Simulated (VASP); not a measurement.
These are PBE GGA, VASP's PBE PAW potentials (set 64) (plane waves; VASP) values and carry that method's errors.

VASP ran on this input.

**KPOINTS**
```
K-points
0
G
 1 1 1
```

**INCAR**
```
ALGO=Fast
EDIFF=1E-6
ENCUT=400
GGA=PE
ISMEAR=0
ISPIN=2
ISYM=0
LASPH=.TRUE.
LCHARG=.FALSE.
LHYPERFINE=.TRUE.
LMAXMIX=6
LORBIT=11
LREAL=Auto
LWAVE=.TRUE.
NELECT=507.0
NELM=100
NELMIN=4
NUPDOWN=1
PREC=Normal
SIGMA=0.05
SYSTEM=Hf32O63
```

**POSCAR**
```
Hf32O63
1
   10.2706259136     0.0000000000    -0.0142666466
    0.0000000000    10.3806340934     0.0000000000
   -1.7810476476     0.0000000000    10.4743597843
Hf O
32 63
Direct
  0.1392644068   0.2283107168   0.3537552284
  0.3613330033   0.2713749688   0.1470031586
  0.3616830899   0.4786445904   0.3969221322
  0.1380468029   0.0215390414   0.1031895692
  0.1390259521   0.2290801642   0.8531561464
  0.3613885235   0.2726797798   0.6463659069
  0.3606023804   0.4775150058   0.8962026837
  0.1383900222   0.0214826331   0.6039316102
  0.1391715476   0.7286238576   0.3570818113
  0.3611467078   0.7720416958   0.1470802739
  0.3635459748   0.9786114669   0.3964823247
  0.1371804532   0.5224074187   0.1045278065
  0.1374826974   0.7278549510   0.8522351977
  0.3579825740   0.7696398490   0.6447782913
  0.3610918947   0.9775022763   0.8959328142
  0.1427612521   0.5264309872   0.6007742949
  0.6393541588   0.2290478324   0.3534312066
  0.8617470858   0.2714508522   0.1466585375
  0.8633707254   0.4777744762   0.3982075668
  0.6380079632   0.0215262013   0.1030917586
  0.6386302225   0.2284014888   0.8530262414
  0.8625615337   0.2730071891   0.6456803351
  0.8613367588   0.4783475494   0.8960812078
  0.6379894170   0.0214796506   0.6035908448
  0.6390577052   0.7285957127   0.3538005431
  0.8615091642   0.7708817765   0.1469295977
  0.8619076224   0.9784584200   0.3968800169
  0.6380038984   0.5216046019   0.1035617185
  0.6362028960   0.7282000369   0.8527453422
  0.8615194584   0.7713413117   0.6474619332
  0.8610962554   0.9782765819   0.8966288821
  0.6388733114   0.5223930545   0.6037319008
  0.2242658651   0.3697224140   0.4896873527
  0.2758445952   0.1289569610   0.0104609614
  0.2763222936   0.1216131700   0.2602971087
  0.2237995421   0.3797640400   0.2393937986
  0.0344806138   0.1658911926   0.1723158074
  0.4646498077   0.3308925885   0.3288411433
  0.4654044266   0.4159855691   0.0779587814
  0.0354842372   0.0824828847   0.4220391240
  0.2234996699   0.3709132115   0.9901107956
  0.2760233479   0.1283801174   0.5106419914
  0.2761588165   0.1206744870   0.7604606749
  0.2252105146   0.3786406526   0.7403840046
  0.0353998076   0.1664407108   0.6718751997
  0.4663232325   0.3336773804   0.8278222763
  0.4653411145   0.4179920752   0.5784669476
  0.0343694920   0.0836826891   0.9219634456
  0.2289317731   0.8690417858   0.4885804286
  0.2752253625   0.6283755879   0.0117577993
  0.2771313793   0.6228460640   0.2660345986
  0.2247620094   0.8801987728   0.2393891642
  0.0336834960   0.6656917363   0.1728003702
  0.4665334951   0.8343552103   0.3268567440
  0.4650191542   0.9162588973   0.0775341205
  0.0372664463   0.5812216669   0.4206987134
  0.2231596469   0.8707675151   0.9895165211
  0.2775766796   0.6206119225   0.7590251795
  0.2218221407   0.8787303213   0.7394942271
  0.0318200657   0.6657165493   0.6741573063
  0.4627539046   0.8316591811   0.8283851672
  0.4659802728   0.9167813555   0.5778085740
  0.0340230292   0.5837169346   0.9232771311
  0.7217458417   0.3712269807   0.4895723862
  0.7758528444   0.1289521542   0.0102507393
  0.7765761821   0.1207876841   0.2598575722
  0.7243232454   0.3787422823   0.2397030456
  0.5347785978   0.1665997951   0.1718301427
  0.9663177879   0.3333398441   0.3265874216
  0.9658162902   0.4155279536   0.0768447590
  0.5358521943   0.0833206662   0.4221148357
  0.7242204661   0.3709929914   0.9897984198
  0.7766493180   0.1293219573   0.5103399498
  0.7760707060   0.1208389792   0.7605255671
  0.7242592583   0.3790236639   0.7398474540
  0.5348835309   0.1674305297   0.6719082877
  0.9658624819   0.3337823437   0.8270847833
  0.9653153393   0.4161501073   0.5762159135
  0.5344981818   0.0829241261   0.9216510101
  0.7241350315   0.8715183129   0.4895326794
  0.7753252242   0.6287156759   0.0105794117
  0.7754602925   0.6208727261   0.2605330318
  0.7235354091   0.8789925203   0.2395119148
  0.5338216947   0.6659101011   0.1729499319
  0.9637712306   0.8322151307   0.3289856636
  0.9650355963   0.9164392393   0.0782467005
  0.5333940545   0.5849102325   0.4230436877
  0.7232534623   0.8707765863   0.9898428076
  0.7765313112   0.6295448250   0.5095682663
  0.7750798120   0.6209468648   0.7610536234
  0.7229347740   0.8791319569   0.7403919978
  0.5331009553   0.6659554913   0.6717662316
  0.9649626330   0.8335958066   0.8286495270
  0.9657600598   0.9164924205   0.5779367654
  0.5337195016   0.5832342673   0.9228771305
```

POTCAR, in this order: Hf O (PBE.64 set). Program: vasp_gam. Read from the step before: WAVECAR. The INCAR's line for the spin-polarised start is left out here.

Output of the run:

OUTCAR:
```
 ion  position               nearest neighbor table
   1  0.139  0.228  0.354-  40 2.05  69 2.06  33 2.14  37 2.14  35 2.16  42 2.24  36 2.25  18 3.32
                             8 3.42   4 3.42   3 3.44  11 3.45   2 3.45   6 3.56
   2  0.361  0.271  0.147-  39 2.05  68 2.07  38 2.13  34 2.15  36 2.17  35 2.23  41 2.25  17 3.32
                             7 3.42   3 3.42   4 3.44   1 3.45  12 3.46   5 3.57
   3  0.362  0.479  0.397-  87 2.06  38 2.06  51 2.13  47 2.13  33 2.17  36 2.25  32 3.32   6 3.41
                            16 3.41   2 3.42   9 3.44   1 3.44  12 3.57
   4  0.138  0.022  0.103-  37 2.04  86 2.06  48 2.14  52 2.15  34 2.17  57 2.24  35 2.25  31 3.32
                             1 3.42   5 3.42  10 3.44   2 3.44  15 3.47  11 3.58
   5  0.139  0.229  0.853-  48 2.06  77 2.06  45 2.14  41 2.15  43 2.17  44 2.23  34 2.25  22 3.32
                             8 3.41   7 3.42   4 3.42  15 3.45   6 3.46   2 3.57
   6  0.361  0.273  0.646-  47 2.05  76 2.07  46 2.14  44 2.15  42 2.16  33 2.23  43 2.25  21 3.32
                             7 3.40   3 3.41  16 3.44   8 3.45   5 3.46   1 3.56
   7  0.361  0.478  0.896-  46 2.05  95 2.07  39 2.14  58 2.15  41 2.16  44 2.22  50 2.26  28 3.33
                             6 3.40   2 3.42   5 3.42  13 3.44  12 3.48  16 3.57
   8  0.138  0.021  0.604-  45 2.04  94 2.06  40 2.14  59 2.14  42 2.16  43 2.24  49 2.29  27 3.32
                             5 3.41   1 3.42  14 3.43   6 3.45  11 3.48  15 3.56
   9  0.139  0.729  0.357-  56 2.03  85 2.08  49 2.12  51 2.15  53 2.17  52 2.28  16 3.33  26 3.34
                            12 3.43   3 3.44  11 3.45  10 3.48  14 3.50
  10  0.361  0.772  0.147-  55 2.05  84 2.07  54 2.13  50 2.15  52 2.16  57 2.25  51 2.26  25 3.32
                            11 3.41  15 3.42   4 3.44  12 3.44   9 3.48  13 3.59
  11  0.364  0.979  0.396-  54 2.04  71 2.06  62 2.13  49 2.15  35 2.16  52 2.25  42 2.25  24 3.30
                            10 3.41  14 3.42   1 3.45   9 3.45   8 3.48   4 3.58
  12  0.137  0.522  0.105-  53 2.03  70 2.06  63 2.13  36 2.15  50 2.16  41 2.26  51 2.29  23 3.32
                            13 3.43   9 3.43  10 3.44   2 3.46   7 3.48   3 3.57
  13  0.137  0.728  0.852-  63 2.05  93 2.06  60 2.12  57 2.16  58 2.18  59 2.23  50 2.26  30 3.30
                            16 3.40  12 3.43  15 3.44   7 3.44  14 3.44  10 3.59
  14  0.358  0.770  0.645-  92 2.07  62 2.08  61 2.16  59 2.17  49 2.20  58 2.21  29 3.33  16 3.34
                            11 3.42  15 3.43   8 3.43  13 3.44   9 3.50
  15  0.361  0.978  0.896-  61 2.04  79 2.07  55 2.14  43 2.15  57 2.17  59 2.25  34 2.25  20 3.32
                            10 3.42  14 3.43  13 3.44   5 3.45   4 3.47   8 3.56
  16  0.143  0.526  0.601-  60 2.07  56 2.11  78 2.13  44 2.20  58 2.22  33 2.25  19 3.32   9 3.33
                            14 3.34  13 3.40   3 3.41   6 3.44   7 3.57
  17  0.639  0.229  0.353-  71 2.05  38 2.06  64 2.14  68 2.14  66 2.17  67 2.23  73 2.25   2 3.32
                            20 3.42  24 3.42  19 3.44  27 3.44  18 3.45  22 3.56
  18  0.862  0.271  0.147-  70 2.05  37 2.06  69 2.13  65 2.15  67 2.16  66 2.24  72 2.25   1 3.32
                            23 3.42  19 3.42  20 3.44  28 3.45  17 3.45  21 3.57
  19  0.863  0.478  0.398-  69 2.05  56 2.06  78 2.10  82 2.17  64 2.18  89 2.24  67 2.26  16 3.32
                            22 3.38  18 3.42  17 3.44  25 3.46  32 3.46  28 3.59
  20  0.638  0.022  0.103-  68 2.05  55 2.06  79 2.14  83 2.15  65 2.17  88 2.24  66 2.25  15 3.32
...
```

File OSZICAR:
```
       N       E                     dE             d eps       ncg     rms          rms(c)
DAV:   1    -0.961145537639E+03   -0.96115E+03   -0.49856E-06  1035   0.415E-03    0.191E-03
RMM:   2    -0.961145537512E+03    0.12747E-06   -0.77659E-07   767   0.148E-03    0.115E-03
RMM:   3    -0.961145537499E+03    0.13195E-07   -0.41194E-07   811   0.888E-04    0.645E-04
RMM:   4    -0.961145537499E+03   -0.72760E-11   -0.77278E-08   459   0.413E-04
   1 F= -.96114554E+03 E0= -.96114550E+03  d E =-.811538E-04  mag=     1.0000
```

**OUTCAR**
```
------------------------ aborting loop because EDIFF is reached ----------------------------------------
  FORCE on cell =-STRESS in cart. coord.  units (eV):
  Direction    XX          YY          ZZ          XY          YZ          ZX
  --------------------------------------------------------------------------------------
  Total      -29.8056642    -26.0082139    -29.0032097      0.0261753      0.4024831     -3.4594025
  in kB      -42.7724075    -37.3229034    -41.6208509      0.0375627      0.5775805     -4.9643911
  external PRESSURE =     -40.5720539 kB  Pullay stress =       0.0000000 kB
  volume of cell :     1116.47
      direct lattice vectors                 reciprocal lattice vectors
    10.270625914  0.000000000 -0.014266647     0.097388052  0.000000000  0.016559748
     0.000000000 10.380634093  0.000000000     0.000000000  0.096333229  0.000000000
    -1.781047648  0.000000000 10.474359784     0.000132648  0.000000000  0.095493784
 POSITION                                       TOTAL-FORCE (eV/Angst)
 -----------------------------------------------------------------------------------
      0.80028      2.37001      3.70337         0.003349      0.011273     -0.005671
      3.44930      2.81704      1.53461         0.005908      0.003053      0.001609
      3.00777      4.96863      4.15235        -0.006968     -0.016817     -0.000327
      1.23404      0.22359      1.07888        -0.000088      0.000517      0.002149
     -0.09163      2.37800      8.93428        -0.002286      0.010078      0.003939
      2.56048      2.83059      6.76511         0.010820     -0.002041     -0.015943
      2.10743      4.95691      9.38200         0.001082     -0.018846     -0.009656
      0.34572      0.22300      6.32382         0.027092     -0.007839      0.001492
      0.79340      7.56358      3.73822        -0.002870      0.012747     -0.004023
      3.44725      8.01428      1.53542        -0.008024     -0.001007     -0.001124
      3.02769     10.15861      4.14771        -0.002562      0.000821     -0.002629
      1.22276      5.42292      1.09290         0.011700      0.001023      0.013566
     -0.10584      7.55560      8.92466         0.005497     -0.010983      0.001676
      2.52832      7.98935      6.74853        -0.002333      0.013859     -0.014237
      2.11294     10.14709      9.37917        -0.007971      0.000316     -0.008102
      0.39624      5.46469      6.29069        -0.002379     -0.010455      0.008794
      5.93709      2.37766      3.69284        -0.017142     -0.002560     -0.003750
      8.58948      2.81783      1.52386        -0.004786     -0.008275      0.002875
      8.15813      4.95960      4.15865         0.004102      0.011301      0.001846
      6.36913      0.22346      1.07072         0.008002      0.019235      0.010665
      5.03985      2.37095      8.92579        -0.003317      0.011178      0.004882
      7.70906      2.83399      6.75078        -0.002225      0.003785      0.001105
      7.25050      4.96555      9.37359         0.012929     -0.014855     -0.011791
      5.47753      0.22297      6.31313         0.012013      0.005369     -0.001892
      5.93339      7.56329      3.69672         0.002161      0.001589     -0.005133
      8.58655      8.00224      1.52670         0.002259      0.002703      0.013343
      8.14547     10.15702      4.14477        -0.005326     -0.010991     -0.006492
      6.36825      5.41459      1.07564        -0.001749      0.003815      0.002875
      5.01542      7.55918      8.92289        -0.008439      0.010153     -0.007846
      7.69518      8.00701      6.76946        -0.005368     -0.004990      0.000593
      7.24706     10.15513      9.37933         0.013027     -0.002826      0.000098
      5.48635      5.42277      6.31459         0.009449     -0.005295     -0.005076
      1.43119      3.83795      5.12596         0.000166      0.007911     -0.002981
      2.81447      1.33866      0.10564         0.003712      0.000058     -0.006977
      2.37440      1.26242      2.72250        -0.002087      0.000686      0.000230
      1.87219      3.94219      2.50430        -0.002983      0.000682      0.002289
      0.04723      1.72206      1.80441         0.000514      0.007355      0.000854
      4.18656      3.43487      3.43777         0.004205      0.001989     -0.007012
      4.64115      4.31819      0.80993        -0.008943     -0.000467      0.001661
     -0.38723      0.85622      4.42008         0.002848     -0.003702     -0.001619
      0.53205      3.85031     10.36759        -0.001698      0.002612      0.007545
      1.92545      1.33267      5.34471        -0.008617      0.002628     -0.001517
      1.48191      1.25268      7.96140        -0.001120      0.001969     -0.003949
      0.99439      3.93053      7.75184        -0.003977     -0.000150     -0.002056
     -0.83306      1.72776      7.03696         0.002519      0.005979     -0.003914
      3.31504      3.46378      8.66426         0.000041     -0.002284      0.003487
      3.74907      4.33902      6.05243         0.007182     -0.002054     -0.001928
     -1.28906      0.86868      9.65649        -0.004877     -0.002660     -0.003310
      1.48109      9.02120      5.11430         0.002698      0.000340      0.003140
      2.80580      6.52294      0.11923         0.001105      0.001604      0.002398
      2.37249      6.46554      2.78259         0.003784     -0.002550     -0.008972
      1.88208      9.13702      2.50424         0.001664      0.002121      0.001325
      0.03818      6.91030      1.80949        -0.001929      0.001150     -0.006060
      4.20944      8.66114      3.41696        -0.002101      0.003248      0.000766
      4.63795      9.51135      0.80549        -0.001833      0.001873     -0.004483
     -0.36653      6.03345      4.40602        -0.006549     -0.003201     -0.002896
      0.52961      9.03912     10.36137         0.000452     -0.002078      0.007867
      1.49903      6.44235      7.94634        -0.001976      0.001651      0.008015
      0.96118      9.12178      7.74256        -0.007689      0.004593      0.000985
     -0.87389      6.91056      7.06091         0.004530      0.001720      0.007184
      3.27738      8.63315      8.67020         0.002367      0.000263      0.006565
      3.75680      9.51677      6.04553        -0.001861      0.003195      0.002495
     -1.29496      6.05935      9.67025        -0.008899     -0.004665      0.002091
      6.54083      3.85357      5.11766         0.012540      0.000495     -0.002531
      7.95024      1.33861      0.09630         0.001644     -0.002565      0.001986
      7.51310      1.25385      2.71076         0.002987     -0.001277      0.004397
      7.01233      3.93159      2.50040        -0.001790      0.001577     -0.000717
      5.18647      1.72941      1.79218         0.003125     -0.001644     -0.001470
      9.34302      3.46028      3.40701         0.006487     -0.007411      0.007869
      9.78267      4.31344      0.79112        -0.004887      0.005459      0.004250
      4.75173      0.86492      4.41374        -0.000004     -0.002557      0.002750
      5.67532      3.85114     10.35717        -0.003477     -0.004027     -0.004458
      7.06773      1.34244      5.33440        -0.005462     -0.001547     -0.000496
      6.61620      1.25439      7.95495        -0.005190     -0.003343     -0.000062
      6.12089      3.93451      7.73910         0.001610     -0.000201      0.000849
      4.29689      1.73804      7.03018        -0.004840     -0.000183      0.001943
      8.44693      3.46487      8.64940        -0.009139      0.007393      0.001839
      8.88812      4.31990      6.02172         0.006726      0.003915     -0.001559
      3.84813      0.86081      9.64608        -0.002050     -0.008295     -0.005194
      6.56544      9.04691      5.11721         0.002381     -0.001998      0.007114
      7.94423      6.52647      0.09975        -0.003231     -0.002402     -0.004809
      7.50044      6.44505      2.71785         0.002636     -0.000417      0.001991
      7.00458      9.12450      2.49841         0.000238     -0.003387      0.003571
      5.17465      6.91257      1.80392         0.008740     -0.001848     -0.002895
      9.31259      8.63892      3.43216        -0.001918      0.000935      0.000458
      9.77216      9.51322      0.80582        -0.006767      0.003127     -0.000367
      4.72483      6.07174      4.42350         0.002834      0.000110     -0.001457
      5.66531      9.03921     10.35765        -0.003862     -0.008312     -0.000107
      7.06790      6.53507      5.32632         0.007263      0.002761      0.006174
      6.60508      6.44582      7.96049        -0.004229      0.000152      0.004490
      6.10632      9.12595      7.74482        -0.002282     -0.004037      0.002782
      4.27883      6.91304      7.02872        -0.003322      0.000421      0.000793
      8.43491      8.65325      8.66581        -0.008144     -0.002876      0.000909
      8.88963      9.51377      6.03974        -0.003692      0.000232      0.006027
      3.83795      6.05434      9.65893        -0.001131     -0.003100     -0.003106
 -----------------------------------------------------------------------------------
...
```
(Selected blocks of OUTCAR.)

At this cut-off the stress carries a Pulay error, which pulls relaxed volumes low. The cell is charged, with a uniform compensating background.  The supercell is sampled at Γ alone, which is coarse: total energies, pressure and levels can be off, energies of defects by several tenths of an eV. The run has a spin-polarised start.

The cell is a supercell of monoclinic HfO2 (P2_1/c), the stable phase at ambient conditions, with one oxygen vacancy in charge state -1.
